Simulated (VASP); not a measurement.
The system is Ni5C2, a slab with vacuum.

```
Ni C
1.0
     2.49200    0.00000    0.00000
    -1.24600    2.15814    0.00000
     0.00000    0.00000   23.18600
Ni C
5 2
Direct
  0.00000 0.00000 0.28034
  0.33333 0.66667 0.36807
  0.66667 0.33333 0.45579
  0.00000 0.00000 0.54352
  0.33333 0.66667 0.63124
  0.33333 0.66667 0.71966
  0.66667 0.33333 0.71966
```

The cell was built by a generator and needn't be a form met in nature.

Base run:

- Program: VASP 6.6.1
- Functional: vdW-DF2
- Potentials or basis: VASP PAW PBE potentials, release 64 (Ni, C)
- Cutoff: 520 eV
- k mesh: 12 × 12 × 1
- Occupations: fermi-dirac, width 0.05 eV
- Spin: collinear spin, ferromagnetic start
- Starting moments: [1.0, 1.0, 1.0, 1.0, 1.0, 0.0, 0.0] μB

Its results: band gap on the k mesh none (metal or under the smearing width); net moment 2.67 μB per cell; site moments Ni +0.58, +0.61, +0.56, +0.51, +0.44; C -0.02, +0.04 μB; largest force 0.633 eV/Å.

Question: The run is repeated on the same cell with these changes: functional from vdW-DF2 to optB88-vdW. What comes out?

Answer: Band gap on the k mesh none (metal or under the smearing width); net moment 2.79 μB per cell; site moments Ni +0.60, +0.63, +0.59, +0.54, +0.46; C -0.02, +0.03 μB; largest force 0.490 eV/Å.

Caveats: the PAW data sets were made with another functional, which shifts forces and pressure a little.

Wall time of the runs with 7 atoms in the input: vdW-DF2 single point, 12 min; optB88-vdW single point, 14 min. They ran on one MPI rank of Intel Xeon 6975P-C (Granite Rapids). Launch command: `mpirun -np 1 vasp_std > vasp.out`. Each time covers all that its run computed. The hosts were shared with other jobs, which can slow a run.
